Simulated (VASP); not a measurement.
# LuAu2 (C15 type) (Fd-3m) in VASP: further runs

LuAu2 (C15 type) is run at these levels: LDA; tasks: electric field gradients, single point.

All numbers are computed with VASP 6.6.1; they aren't measurements. Logs are shortened: lines on timing, memory, paths and dates and some standing lists are left out, and cuts for length are marked.

## Step 1: The cell of the first run

It takes space group Fd-3m (No. 227, cubic). The conventional cell has a = 7.722 Å, b = 7.722 Å, c = 7.722 Å, α = 90.00°, β = 90.00°, γ = 90.00°. Lu (site symmetry -43m) has 12 Au at 3.20 Å and 4 Lu at 3.34 Å within 4.2 Å. Within 3.6 Å of Au (site symmetry -3m) lie 6 Au at 2.73 Å and 6 Lu at 3.20 Å.

## Step 2: Electric field gradients, LDA

INCAR reads:

```
SYSTEM = LuAu2
ALGO = Normal
EDIFF = 1E-8
ENCUT = 520
GGA = CA
ISIF = 2
ISMEAR = -1
LASPH = .TRUE.
LCHARG = .FALSE.
LEFG = .TRUE.
LREAL = .FALSE.
LWAVE = .FALSE.
NBANDS = 56
NELM = 80
PREC = Accurate
SIGMA = 0.05
```

KPOINTS reads:

```
k-points
0
G
  7 7 7
  0 0 0
```

POSCAR reads:

```
LuAu2
1.0
    0.0000000000      3.8612203343      3.8612203343
    3.8612203343      0.0000000000      3.8612203343
    3.8612203343      3.8612203343      0.0000000000
Lu Au
2 4
Direct
    0.1250000000      0.1250000000      0.1250000000
   -0.1250000000     -0.1250000000     -0.1250000000
    0.5000000000      0.5000000000      0.5000000000
    0.5000000000      0.5000000000      0.0000000000
    0.5000000000      0.0000000000      0.5000000000
    0.0000000000      0.5000000000      0.5000000000
```

Potentials or basis: VASP PAW PBE potentials, release 64 (Lu, Au).

Run with:

```
$ cat potpaw_PBE.64/Lu/POTCAR potpaw_PBE.64/Au/POTCAR > POTCAR
$ mpirun -np 1 vasp_std > vasp.out
```

OUTCAR:

```text
SYSTEM = LuAu2
   EDIFF = 1E-8
   ENCUT = 520
   GGA = CA
   ISIF = 2
   ISMEAR = -1
   LASPH = .TRUE.
   LREAL = .FALSE.
   NELM = 80
   PREC = Accurate

 ion  position               nearest neighbor table
   1  0.125  0.125  0.125-   5 3.20   6 3.20   5 3.20   6 3.20   3 3.20   4 3.20   3 3.20   4 3.20
                             6 3.20   4 3.20   3 3.20   5 3.20   2 3.34   2 3.34   2 3.34   2 3.34
   2  0.875  0.875  0.875-   3 3.20   4 3.20   3 3.20   4 3.20   5 3.20   6 3.20   5 3.20   6 3.20
                             6 3.20   4 3.20   3 3.20   5 3.20   1 3.34   1 3.34   1 3.34   1 3.34
   3  0.500  0.500  0.500-   4 2.73   5 2.73   6 2.73   4 2.73   5 2.73   6 2.73   2 3.20   1 3.20
                             2 3.20   1 3.20   2 3.20   1 3.20
   4  0.500  0.500  0.000-   3 2.73   3 2.73   5 2.73   6 2.73   5 2.73   6 2.73   2 3.20   1 3.20
                             2 3.20   1 3.20   1 3.20   2 3.20
   5  0.500  0.000  0.500-   3 2.73   4 2.73   3 2.73   4 2.73   6 2.73   6 2.73   2 3.20   1 3.20
                             2 3.20   1 3.20   2 3.20   1 3.20
   6  0.000  0.500  0.500-   3 2.73   4 2.73   5 2.73   3 2.73   4 2.73   5 2.73   2 3.20   1 3.20
                             2 3.20   1 3.20   1 3.20   2 3.20

  LATTYP: Found a face centered cubic cell.
 ALAT       =     7.7224406686

  Lattice vectors:

 A1 = (   0.0000000000,   3.8612203343,   3.8612203343)
 A2 = (   3.8612203343,   0.0000000000,   3.8612203343)
 A3 = (   3.8612203343,   3.8612203343,   0.0000000000)

Analysis of symmetry for initial positions (statically):
=====================================================================
 Subroutine PRICEL returns:
 Original cell was already a primitive cell.

 Routine SETGRP: Setting up the symmetry group for a
 face centered cubic supercell.

 Subroutine GETGRP returns: Found 48 space group operations
 (whereof 12 operations were pure point group operations)
 out of a pool of 48 trial point group operations.

The static configuration has the point symmetry D_3d.
 The point group associated with its full space group is O_h .

Analysis of symmetry for dynamics (positions and initial velocities):
=====================================================================
 Subroutine PRICEL returns:
 Original cell was already a primitive cell.

 Routine SETGRP: Setting up the symmetry group for a
 face centered cubic supercell.

 Subroutine GETGRP returns: Found 48 space group operations
[... 168 lines left out ...]
      5     -20.2796      2.00000
      6     -20.0858      2.00000
[... 1169 lines left out ...]
     55      11.1344      0.00000
     56      11.2431      0.00000

------------------------ aborting loop because EDIFF is reached ----------------------------------------

  FORCE on cell =-STRESS in cart. coord.  units (eV):
  Direction    XX          YY          ZZ          XY          YZ          ZX
  --------------------------------------------------------------------------------------
  -------------------------------------------------------------------------------------
  Total        0.5500078      0.5500078      0.5500078      0.0000000      0.0000000      0.0000000
  in kB        7.6537750      7.6537750      7.6537750      0.0000000      0.0000000      0.0000000
  external PRESSURE =       7.6537750 kB  Pullay stress =       0.0000000 kB

 VOLUME and BASIS-vectors are now :
 -----------------------------------------------------------------------------
  energy-cutoff  :      520.00
  volume of cell :      115.13
      direct lattice vectors                 reciprocal lattice vectors
     0.000000000  3.861220334  3.861220334    -0.129492740  0.129492740  0.129492740
     3.861220334  0.000000000  3.861220334     0.129492740 -0.129492740  0.129492740
     3.861220334  3.861220334  0.000000000     0.129492740  0.129492740 -0.129492740

 POSITION                                       TOTAL-FORCE (eV/Angst)
 -----------------------------------------------------------------------------------
      0.96531      0.96531      0.96531        -0.000000     -0.000000     -0.000000
      6.75714      6.75714      6.75714         0.000000      0.000000      0.000000
      3.86122      3.86122      3.86122        -0.000000      0.000000     -0.000000
      1.93061      1.93061      3.86122        -0.000000      0.000000     -0.000000
      1.93061      3.86122      1.93061        -0.000000      0.000000     -0.000000
      3.86122      1.93061      1.93061        -0.000000      0.000000     -0.000000
 -----------------------------------------------------------------------------------
    total drift:                                0.000000      0.000000      0.000000

  FREE ENERGIE OF THE ION-ELECTRON SYSTEM (eV)
  ---------------------------------------------------
  free  energy   TOTEN  =       -31.4669517941 eV

  energy  without entropy=      -31.4415591004  energy(sigma->0) =      -31.45425545

 Electric field gradients (V/A^2)
---------------------------------------------------------------------
 ion       V_xx      V_yy      V_zz      V_xy      V_xz      V_yz
---------------------------------------------------------------------
   1       0.000    -0.000    -0.000    -0.002    -0.002    -0.002
   2       0.000     0.000    -0.000    -0.002    -0.002    -0.002
   3      -0.000     0.000    -0.000   -79.933   -79.933   -79.933
   4      -0.000    -0.000     0.000   -79.932    79.933    79.933
   5      -0.000     0.000    -0.000    79.933   -79.932    79.933
   6       0.000    -0.000    -0.000    79.933    79.933   -79.932
---------------------------------------------------------------------

 Electric field gradients after diagonalization (V/A^2)
 (convention: |V_zz| > |V_xx| > |V_yy|)
----------------------------------------------------------------------
 ion       V_xx      V_yy      V_zz     asymmetry (V_yy - V_xx)/ V_zz
----------------------------------------------------------------------
   1       0.002     0.002    -0.005       0.000
   2       0.002     0.002    -0.005       0.000
   3      79.933    79.933  -159.865       0.000
   4      79.934    79.932  -159.866       0.000
   5      79.934    79.932  -159.866       0.000
   6      79.934    79.932  -159.866       0.000
----------------------------------------------------------------------

           NMR quadrupolar parameters

 Cq : quadrupolar parameter    Cq=e*Q*V_zz/h
 eta: asymmetry parameters     (V_yy - V_xx)/ V_zz
 Q  : nuclear electric quadrupole moment in mb (millibarn)
----------------------------------------------------------------------
 ion       Cq(MHz)       eta       Q (mb)
----------------------------------------------------------------------
   1      -0.000       0.000       1.000
   2      -0.000       0.000       1.000
   3      -0.387       0.000       1.000
   4      -0.387       0.000       1.000
   5      -0.387       0.000       1.000
   6      -0.387       0.000       1.000
----------------------------------------------------------------------
```

stdout:

```text
POSCAR found type information on POSCAR LuAu
 POSCAR found :  2 types and       6 ions
 scaLAPACK will be used
 -----------------------------------------------------------------------------
|                                                                             |
|                                                                             |
|     You enforced a specific xc type in the INCAR file but a different       |
|     I HOPE YOU KNOW WHAT YOU ARE DOING!                                     |
|                                                                             |
 -----------------------------------------------------------------------------

 LDA part: xc-table for (Slater(with rela. corr.)+CA(PZ))
 , standard interpolation
 POSCAR, INCAR and KPOINTS ok, starting setup
 FFT: planning ... GRIDC
 FFT: planning ... GRID_SOFT
 FFT: planning ... GRID
 WAVECAR not read
 entering main loop
ion   1

ion   2

ion   3

ion   4

ion   5

ion   6
```

Wall time 2.4 min (1 thread of Intel Xeon Platinum 8488C (Sapphire Rapids), shared host); peak memory 0.27 GiB.

Results:

```yaml
Free_energy: -31.4670 eV
Pressure: 0.8 GPa
Band_gap_on_the_k_mesh: zero (bands 47 and 48 overlap by 1.54 eV)
Largest_electric_field_gradient_by_atom: Lu -0.0; Au -159.9 V/Å²
```

Electric field gradients, principal values (V/Å²):
| atom | least | middle | greatest (by size) |
| --- | --- | --- | --- |
| 1 Lu | 0.002 | 0.002 | -0.005 |
| 2 Lu | 0.002 | 0.002 | -0.005 |
| 3 Au | 79.933 | 79.933 | -159.865 |
| 4 Au | 79.932 | 79.934 | -159.866 |
| 5 Au | 79.932 | 79.934 | -159.866 |
| 6 Au | 79.932 | 79.934 | -159.866 |

Caveat: without QUAD_EFG the Cq values of the log hold for a quadrupole moment of 1 mb, not for the nuclei; the PAW data sets were made with another functional, which shifts forces and pressure a little; spin-orbit coupling is left out, which moves the levels of the heavy elements.

## Step 3: Single point, LDA

POSCAR is that of step 2.

INCAR.step1 reads:

```
SYSTEM = LuAu2
ALGO     = Normal         ! electronic algorithm
EDIFF    = 1E-7           ! SCF threshold, eV
ENCUT    = 520            ! plane-wave cutoff, eV
GGA      = CA             ! functional
ISIF     = 2              ! what is computed and relaxed
ISMEAR   = -1             ! smearing method
LASPH    = .TRUE.         ! aspherical terms in the spheres
LCHARG   = .TRUE.         ! write CHGCAR
LMAXMIX  = 4              ! l up to which the mixer works
LREAL    = .FALSE.        ! projectors in reciprocal space
LWAVE    = .FALSE.        ! write WAVECAR
NBANDS   = 56             ! bands
NELM     = 80             ! most SCF steps
PREC     = Accurate       ! precision mode
SIGMA    = 0.05           ! smearing width, eV
```

KPOINTS.step1 reads:

```
k-points
0
G
  7 7 7
  0 0 0
```

INCAR.step2 reads:

```
SYSTEM = LuAu2
ALGO     = Normal         ! electronic algorithm
EDIFF    = 1E-7           ! SCF threshold, eV
ENCUT    = 520            ! plane-wave cutoff, eV
GGA      = CA             ! functional
ICHARG   = 11             ! starting density
ISIF     = 2              ! what is computed and relaxed
ISMEAR   = -5             ! smearing method
LASPH    = .TRUE.         ! aspherical terms in the spheres
LCHARG   = .FALSE.        ! write CHGCAR
LMAXMIX  = 4              ! l up to which the mixer works
LORBIT   = 10             ! projections on sites
LREAL    = .FALSE.        ! projectors in reciprocal space
LWAVE    = .FALSE.        ! write WAVECAR
NEDOS    = 1001           ! points of the DOS
NELM     = 80             ! most SCF steps
PREC     = Accurate       ! precision mode
SIGMA    = 0.05           ! smearing width, eV
```

KPOINTS.step2 reads:

```
k-points
0
G
  11 11 11
  0 0 0
```

Potentials or basis: VASP PAW PBE potentials, release 64 (Lu, Au).

Run with:

```
$ cat potpaw_PBE.64/Lu/POTCAR potpaw_PBE.64/Au/POTCAR > POTCAR
$ cp INCAR.step1 INCAR
$ cp KPOINTS.step1 KPOINTS
$ mpirun -np 1 vasp_std > vasp.out
$ cp INCAR.step2 INCAR
$ cp KPOINTS.step2 KPOINTS
$ mpirun -np 1 vasp_std > vasp.out
```

Wall time 5.7 min (1 thread of Intel Xeon Platinum 8488C (Sapphire Rapids), shared host); peak memory 0.4 GiB.

Results (log left out):

```
Valence electrons inside the program's atomic spheres : Lu 23.10; Au 9.79
```

Levels at points of the mesh, in eV from the Fermi level:
```tsv
k point	band 43	band 44	band 45	band 46	band 47	band 48	band 49	band 50	band 51	band 52
(0.00, 0.00, 0.00)	-2.03	-1.46	-1.46	-1.25	-1.25	-1.25	-0.79	0.83	0.83	0.83
```

Caveat: the PAW data sets were made with another functional, which shifts forces and pressure a little; spin-orbit coupling is left out, which moves the levels of the heavy elements.
